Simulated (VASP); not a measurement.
Input of a VASP 6.6.1 run:

Contents of INCAR:

```
SYSTEM = Ga2PN
PREC = Normal
ENCUT = 520
EDIFF = 1E-4
ISMEAR = 0
SIGMA = 0.15
LREAL = .False.
LASPH = .True.
NELM = 60
ALGO = Fast
ISIF = 3
LWAVE = .False.
LCHARG = .False.
GGA = PE
IBRION = 2
NSW = 24
EDIFFG = -0.08
KPAR = 2
```

KPOINTS

```
regular mesh
0
Gamma
  5 5 3
  0 0 0
```

POSCAR

```
Ga2PN
1.0
    3.5700000000      0.0000000000      0.0000000000
   -1.7850000000      3.0917106900      0.0000000000
    0.0000000000      0.0000000000      5.8300000000
Ga P N
2 1 1
Direct
    0.3333333300      0.6666666700      0.8380000000
    0.0000000000      0.0000000000      0.4050000000
    0.0000000000      0.0000000000      0.0000000000
    0.3333333300      0.6666666700      0.5000000000
```

Potentials or basis: VASP PAW PBE potentials, release 64 (Ga_d, P, N).

The run is started by

```sh
$ cat potpaw_PBE.64/Ga_d/POTCAR potpaw_PBE.64/P/POTCAR potpaw_PBE.64/N/POTCAR > POTCAR
$ mpirun -np 2 vasp_std > vasp.out
```

What does it give for the relaxed cell?

a = 3.573 Å, b = 3.573 Å, c = 5.900 Å, α = 90.00°, β = 90.00°, γ = 120.00°.

Predict the space group after relaxing (to 0.05 Å).

P3m1 (No. 156).

Stress tensor (GPa, compression positive):
```
-0.62  0.00  0.00
 0.00 -0.62  0.00
 0.00  0.00 -0.51
```

Caveat: the k mesh is coarse (spacing up to 0.41 Å⁻¹), so the values aren't converged.

Cost: the PBE cell relaxation behind this (4 atoms in its input) needed 14 s of wall time on 2 MPI ranks of Intel Xeon Platinum 8375C (Ice Lake). The host was shared, so the time is rough.
